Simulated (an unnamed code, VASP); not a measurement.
# Cross-check of WS2 between VASP and the unnamed code, part 2 of 2

One calculation is typed for both programs; each brings its own data sets. How far apart do they land? The cell is taken from a series of runs on this material, whose earlier steps may have relaxed, scaled, displaced or heated it; both programs get it as it stands.

VASP 6.6.1 and the unnamed code.

So far: Starting point; VASP: single point, HSE06.

### Step 3. The unnamed code: single point, HSE06

Level of this step: the unnamed code beside VASP: Kohn-Sham DFT, plane waves, HSE06 (unnamed code).

The unnamed code runs on its default PAW (the set named soft_2) files.

The same cell, functional and mesh now go to the unnamed code, which takes its cutoff from its data sets.

The input, input.yaml:

```yaml
crystal:
  lattice:
    - [3.2514377136, 0.0, 0.0]
    - [-1.6257188568, 2.7606153518, 0.0]
    - [0.0, 0.0, 29.5]
  atoms:
    - { symbol: W, position: [0.3326125635, 0.6652251269, 0.5] }
    - { symbol: S, position: [0.6670270516, 0.3340541032, 0.5528844755] }
    - { symbol: S, position: [0.6670270516, 0.3340541032, 0.4471155245] }
  periodic: [true, true, false]
kpoints:
  mp_grid: { grid: [6, 6, 1] }
  band_path:
    path: [[0.0, 0.0, 0.0], [0.5, 0.0, 0.0], [0.3333333333, 0.3333333333, 0.0]]
    npoints: 1
hamiltonian:
  xc: hse06
scf:
  occupations: { method: fixed }
  n_extra_bands: 5
output:
  eigenvalues: true
  write_density: true
  write_potential: true
  elf: true
  volumetric_format: npy
```

The run is started by

```console
$ dft run input.yaml --threads 3 --pin off --max-ram 92160MiB --backend cuda --devices 1 --max-vram 13GiB --events-out ev --progress --plain --runs-dir out
```

Numbers of over 12 decimals in the logs are rounded to 6 here.

What it wrote:

```text
scf.n_extra_bands = 5 over 13 filled bands (N_el = 26.0): the run solves 18 bands
GPUs: using 1 of 1 available (devices: 1).
Engine: dft, x86_64-unknown-linux-gnu
Pseudopotentials: kind: paw
Pseudopotential: W, paw, valence charge 14, recommended cutoff 420 eV (normal), W.paw
Pseudopotential: S, paw, valence charge 6, recommended cutoff 420 eV (normal), S.paw
Functional definition: HSE06
  parameter a = 0.25
  parameter omega = 0.11/bohr
  exchange = pbe_x - a*pbe_x_sr(omega) + a*exact_x_sr(omega)
  correlation = pbe_c
davidson cushion auto → on  (no smearing: the cushion is to keep the highest requested band from converging to the state above it; pin scf.eigensolver.cushion to override)
device memory: the entry about to start is reckoned to put 1.2 GiB on a device that reports 57.8 GiB free (of which the cap on the GPU budget leaves the run 13.0 GiB)
GPU FFT provider: cuFFT
GPU libraries: cuBLAS 13.8.2, cuFFT 12.4.0, cuSOLVER 12.3.4
Crystal: 3 atoms, lattice volume = 264.791 Å³
Basis set: ecut = 420 eV, 5251 PW (Γ)
Bands: 18, of which v1, the nominal top of the filled ones, is band 13 counted from 1 (12 counted from 0)
Symmetry: 4 space group operations
Space group: Amm2 (ITA 38), of the structure as read, at distance tolerance 6.4e-5 Å
k-points: 13 of 36 (time reversal used)
Non-local potential: W, projectors of the file, l = 0: 3, l = 1: 2, l = 2: 2, l = 3: 1
Non-local potential: S, projectors of the file, l = 0: 2, l = 1: 2, l = 2: 2
PAW form: soft (Blöchl's): semilocal exchange-correlation on the pseudo side does not see the compensation charge
PAW frozen core: W, regenerated for the run's functional, and the local potential with it (the file was generated under x = pbe(κ = 0.804, μ = 0.219515), c = pbe(β = 0.066725))
PAW frozen core: S, regenerated for the run's functional, and the local potential with it (the file was generated under x = pbe(κ = 0.804, μ = 0.219515), c = pbe(β = 0.066725))
PAW one-centre angular grid: W, 590 points (default); XC on 64 Gauss nodes
PAW one-centre angular grid: S, 110 points (default); XC on 64 Gauss nodes
Initial density: superposition of atomic densities (neutral atoms: chi_scale 0, normalization atom), corrected by the library's trained network
Initial wavefunctions: pseudopotential atomic-orbital guess
GPU buffer pool allocated for 115200 grid points (all kernels)
GPU transforms: local potential and band sums: pruned to the plane-wave sphere, on 24×24×200
Functional: x = pbe(κ = 0.804, μ = 0.219515), c = pbe(β = 0.066725), warm-up for x = pbe(κ = 0.804, μ = 0.219515) + 0.25 (exact − pbe) at short range (hse, ω = 0.207870 Å⁻¹), c = pbe(β = 0.066725); HSE06 as pw.x's `hse` composes it (authors' and Libxc's form: `xc: wpbeh`)
SCF iter   1: F=—  HF=-12191.410697 eV  |F-HF|=—  |Δ(HF+E_count)|=         —  Δρ=2.68e-3  dr2=9.53e-3  ethr=1.77e-3  ⟨swp⟩=10.7  Hψ=1229  notcnv=0
preconditioner: auto → none  [insulator: Δε(μ)=1.579 eV  Ē_g=9.197 eV  n_scr=16 (ndim 8)  ℏωp=9.7 eV  f_vac=0.763]
SCF iter   2: F=—  HF=-12191.415622 eV  |F-HF|=—  |Δ(HF+E_count)|=   4.92e-3  Δρ=1.19e-3  dr2=1.43e-3  ethr=3.67e-5  ⟨swp⟩=5.8  Hψ=811  notcnv=0  defer=6
SCF iter   3: F=—  HF=-12191.418846 eV  |F-HF|=—  |Δ(HF+E_count)|=   3.22e-3  Δρ=6.88e-4  dr2=3.43e-3  ethr=5.51e-6  ⟨swp⟩=5.0  Hψ=733  notcnv=0  defer=5  recentre
SCF iter   4: F=—  HF=-12191.418454 eV  |F-HF|=—  |Δ(HF+E_count)|=   3.92e-4  Δρ=3.45e-4  dr2=2.91e-4  ethr=5.51e-6  ⟨swp⟩=4.0  Hψ=639  notcnv=0  defer=2
iter 5 solved again at ethr=1.21e-8 eV; its pass at ethr=1.12e-6 eV (dr2=3.14e-6 eV) is discarded
SCF iter   5: F=-12191.418631 eV  HF=-12191.418625 eV  |F-HF|=5.73e-6  |Δ(HF+E_count)|=   1.72e-4  Δρ=5.44e-5  dr2=3.09e-6  ethr=1.21e-8  ⟨swp⟩=5.9  Hψ=1435  notcnv=0  defer=7
SCF 1 stopped early in 5 iterations: F = -12191.418631 eV  dr2 = 3.09e-6
  greatest PAW one-centre occupation: 0.999 electrons in one spin orbital (limit 2), on the W atom at site 0 (counted from 0), in its partial waves of l = 0
device memory: the entry about to start is reckoned to put 1.9 GiB (of the 2.0 GiB reckoned in all, the device holds 0.1 GiB already) on a device that reports 59.8 GiB free (of which the cap on the GPU budget leaves the run 12.9 GiB)
GPU FFT provider: cuFFT
GPU libraries: cuBLAS 13.8.2, cuFFT 12.4.0, cuSOLVER 12.3.4
Initial density: handed on by an earlier stage of this run
Initial wavefunctions: those handed on with the density
GPU buffer pool allocated for 115200 grid points (all kernels)
GPU transforms: local potential and band sums: pruned to the plane-wave sphere, on 24×24×200
Functional: x = pbe(κ = 0.804, μ = 0.219515) + 0.25 (exact − pbe) at short range (hse, ω = 0.207870 Å⁻¹), c = pbe(β = 0.066725); HSE06 as pw.x's `hse` composes it (authors' and Libxc's form: `xc: wpbeh`)
Exchange kernel: α = 0.2500, screened, ω = 0.2079 Å⁻¹, Wigner–Seitz truncation, v(0) = 1044.7478 eV·Å³, q-mesh 6×6×1, nearest image of the exchange supercell L = 19.22 Å, pair-density grid 15×15×135, without the augmentation charges, whose exchange is taken in its separable form by FFT convolution over the k-point mesh (sized by the pseudopotential files, 20×20×200 at the most), smooth part of the exact exchange by density-matrix convolution in up to 5.63 GiB of GPU memory as planned if the GPU has room (build and FFT work areas not counted)
Frozen-core exchange: fock
SCF iter   1: F=—  HF=-12193.423198 eV  |F-HF|=—  |Δ(HF+E_count)|=         —  Δρ=3.32e-3  dr2=5.50e-2  ethr=1.19e-7  ⟨swp⟩=13.6  Hψ=1588  notcnv=0
preconditioner: auto → none  [insulator: Δε(μ)=2.114 eV  Ē_g=10.654 eV  n_scr=16 (ndim 8)  ℏωp=9.7 eV  f_vac=0.763]
SCF iter   2: F=—  HF=-12193.425150 eV  |F-HF|=—  |Δ(HF+E_count)|=   1.95e-3  Δρ=3.03e-3  dr2=9.09e-2  ethr=1.19e-7  ⟨swp⟩=8.5  Hψ=1378  notcnv=0  defer=1
SCF iter   3: F=—  HF=-12193.409409 eV  |F-HF|=—  |Δ(HF+E_count)|=   1.57e-2  Δρ=8.43e-4  dr2=1.80e-3  ethr=1.19e-7  ⟨swp⟩=7.2  Hψ=1244  notcnv=0  defer=1
SCF iter   4: F=—  HF=-12193.414700 eV  |F-HF|=—  |Δ(HF+E_count)|=   5.29e-3  Δρ=4.58e-4  dr2=3.42e-4  ethr=1.19e-7  ⟨swp⟩=6.8  Hψ=1029  notcnv=0  defer=11
SCF iter   5: F=—  HF=-12193.414583 eV  |F-HF|=—  |Δ(HF+E_count)|=   1.17e-4  Δρ=1.56e-4  dr2=4.08e-5  ethr=1.19e-7  ⟨swp⟩=4.5  Hψ=846  notcnv=0
SCF iter   6: F=—  HF=-12193.414687 eV  |F-HF|=—  |Δ(HF+E_count)|=   1.04e-4  Δρ=6.44e-5  dr2=1.23e-5  ethr=1.04e-7  ⟨swp⟩=5.0  Hψ=714  notcnv=0  defer=8
SCF iter   7: F=-12193.414684 eV  HF=-12193.414684 eV  |F-HF|=1.02e-7  |Δ(HF+E_count)|=   2.96e-6  Δρ=5.44e-6  dr2=9.51e-7  ethr=4.43e-8  ⟨swp⟩=3.2  Hψ=541  notcnv=0  defer=1
SCF 2 stopped early in 7 iterations: F = -12193.414684 eV  dr2 = 9.51e-7
hybrid outer 1: dexx = +6.784e-3 eV, tail = 7.90e-6 eV
GPU FFT provider: cuFFT
GPU libraries: cuBLAS 13.8.2, cuFFT 12.4.0, cuSOLVER 12.3.4
GPU buffer pool allocated for 115200 grid points (all kernels)
GPU transforms: local potential and band sums: pruned to the plane-wave sphere, on 24×24×200
Exchange kernel: α = 0.2500, screened, ω = 0.2079 Å⁻¹, Wigner–Seitz truncation, v(0) = 1044.7478 eV·Å³, q-mesh 6×6×1, nearest image of the exchange supercell L = 19.22 Å, pair-density grid 15×15×135, without the augmentation charges, whose exchange is taken in its separable form by FFT convolution over the k-point mesh (sized by the pseudopotential files, 20×20×200 at the most), smooth part of the exact exchange by density-matrix convolution in up to 5.63 GiB of GPU memory as planned if the GPU has room (build and FFT work areas not counted)
Frozen-core exchange: fock
SCF iter   1: F=—  HF=-12193.414661 eV  |F-HF|=—  |Δ(HF+E_count)|=         —  Δρ=2.17e-5  dr2=7.95e-7  ethr=1.52e-7  ⟨swp⟩=4.8  Hψ=630  notcnv=0
preconditioner: auto → none  [insulator: Δε(μ)=2.075 eV  Ē_g=10.617 eV  n_scr=16 (ndim 8)  ℏωp=9.7 eV  f_vac=0.764]
iter 2 solved again at ethr=1.87e-10 eV; its pass at ethr=2.73e-9 eV (dr2=4.86e-8 eV) is discarded
SCF iter   2: F=-12193.414660 eV  HF=-12193.414660 eV  |F-HF|=2.87e-8  |Δ(HF+E_count)|=   2.43e-7  Δρ=7.17e-6  dr2=6.52e-8  ethr=1.87e-10  ⟨swp⟩=3.1  Hψ=1320  notcnv=0  defer=1
SCF 3 converged in 2 iterations: F = -12193.414660 eV  dr2 = 6.52e-8
  greatest PAW one-centre occupation: 0.998 electrons in one spin orbital (limit 2), on the W atom at site 0 (counted from 0), in its partial waves of l = 0
hybrid outer 2: dexx = +1.534e-7 eV, tail = 1.43e-7 eV, Δε = 2.17e-3 eV (about 2.96e-4 eV left of the loop's levels)
device memory: the entry about to start is reckoned to put 0.8 GiB on a device that reports 60.3 GiB free (of which the cap on the GPU budget leaves the run 13.0 GiB)
NSCF: frozen V_eff on 3 k-points
WARN: The output density's exchange-correlation potential varies sharply where the density is thin. Do not read a vacuum level from v_tot or v_xc, or from such a field of the output density. On a cell that repeats whose density bears no net charge and no dipole along the vacuum's axis use v_es (v_loc + v_h of the components); under efield.dipole_correction with no amplitude use v_es + v_field, which holds any externa [...]
hybrid SCF converged: 2 outer / 9 inner (+5 warm-up), last move |dexx| = 1.53e-7 eV, tail = 1.43e-7 eV
Stability not checked: this state was not tested for a lower state beside it, because the functional holds exact exchange (a hybrid, or Hartree-Fock), whose exchange loop this test does not read (fock_operator; see scf.lower_state_search)
Free energy (F): -12193.414661 eV
Frozen-core exchange: fock
Harris-Foulkes:  -12193.414661 eV  (|F-HF|=2.87e-8)
Internal energy: -12193.414661 eV  (E = F + TS)
E sigma→0 (E₀):  -12193.414661 eV
Fermi energy:    -6.102191 eV
--- Per-component energies (eV) ---
  E_band       = -668.652789
  E_kinetic    = 661.388803
  E_local      = -42102.854814  (includes V_loc(G=0)·N_el)
  E_nonlocal   = 57.762614
  E_hartree    = 20652.482862
  E_xc         = -368.030473
  E_vxc        = -329.705729  (∫ρ·V_xc dr)
  E_exx        = -63.067714  (= α·E_x^exact, valence–valence)
  E_paw        = -9793.572871  (= ΣΔE_a)
  E_vpaw       = -134.065227  (= ΣTr[D̂ρ^β])
  E_aug_tail   = -0.000057  (compensation charges beyond the density's cutoff)
  E_ewald      = 18765.586524
  E_core_change = -3.109535  (= ΣΔE_core)
  E_smearing   = -0.000000  (= −TS)
  E_closure    = -0.000000  (closes the sum)
  Σ components = -12193.414661   (vs F -12193.414661, Δ=1.82e-12)
--- Band table (eV; the first three rows and the last of 13) ---
  k-point 0: bands = [... 9 lower, -8.5105, -8.1640, -8.0257, -6.1022, -2.7037, -2.5982, -2.5806, -2.3864, ... 1 higher]
  k-point 1: bands = [... 9 lower, -9.1677, -8.8369, -7.7973, -6.4944, -3.0769, -2.9547, -2.7152, -1.9109, ... 1 higher]
  k-point 2: bands = [... 9 lower, -9.8094, -8.3195, -8.2996, -7.4233, -3.0964, -2.9180, -1.8432, -0.9185, ... 1 higher]
  k-point 12: bands = [... 9 lower, -10.0367, -9.3777, -8.4808, -6.8389, -3.1332, -2.4141, -1.6495, -0.4873, ... 1 higher]
  the weakly bound empty levels are not read free of the cell's end (exact_exchange)
```

The job ended after 18 s (1 × NVIDIA H100 80GB HBM3 (shared by up to 6 runs) with 3 threads of AMD EPYC 7R13 (Zen 3), shared host; peak memory 1.5 GiB).

### Step 4. Comparison

Known differences besides the potentials themselves: exact exchange at q = 0 is treated differently, which shows on coarse meshes; VASP keeps PBE cores, the unnamed code makes them for the functional; fixed occupations in the unnamed code, narrow Gaussian smearing in VASP; the unnamed code cuts the interaction across the vacuum, VASP repeats the sheet with a dipole correction (LDIPOL); the data sets hold 26 valence electrons in the unnamed code (on its default PAW (the set named soft_2) files) and 18 in VASP; the cutoff is 420 eV in the unnamed code and 400 eV in VASP; VASP takes a coarser grid for exact exchange (PRECFOCK = Fast). Total energies have different zeros and are not compared.

Both answers:

```csv
quantity,unnamed code,VASP,difference
gap on the k mesh (eV),2.075,2.097,-0.022
```

A gap on the mesh is an upper bound, since the band edges may lie between its points; neither run holds spin-orbit coupling, which can move the band edges of a compound of W. Where the cell holds vacuum, a pressure given here is an average over it and none of the material.

### Step 5. Results

```json
{"difference in gap on the k mesh (single point, HSE06)": "-0.022 eV"}
```

What this shows: The difference in gap on the k mesh is -0.022 eV (single point, HSE06), within the 0.08 eV picked in this series as the mark of a large difference. The data sets hold unlike numbers of valence electrons (26 in the unnamed code and 18 in VASP), so part of the differences may come from the potentials. Such differences can come from data sets, numerical settings and the points named under the comparisons, not from the functional's error against experiment.

[Lines on the potential files, build, host, timing and source positions are cut from VASP's logs without a mark.]

[Logs are printed without paths, hosts, clocks, repeated set-up lines and the standing remarks that a program may print on its own settings, such as how far it seeks lower states.]

[Hosts, paths, dates, database ids (printed as entryN), source tags and the programs' standing remarks are cut or masked in the printed files.]

[VASP runs that did not converge can be left out without a line of their own.]
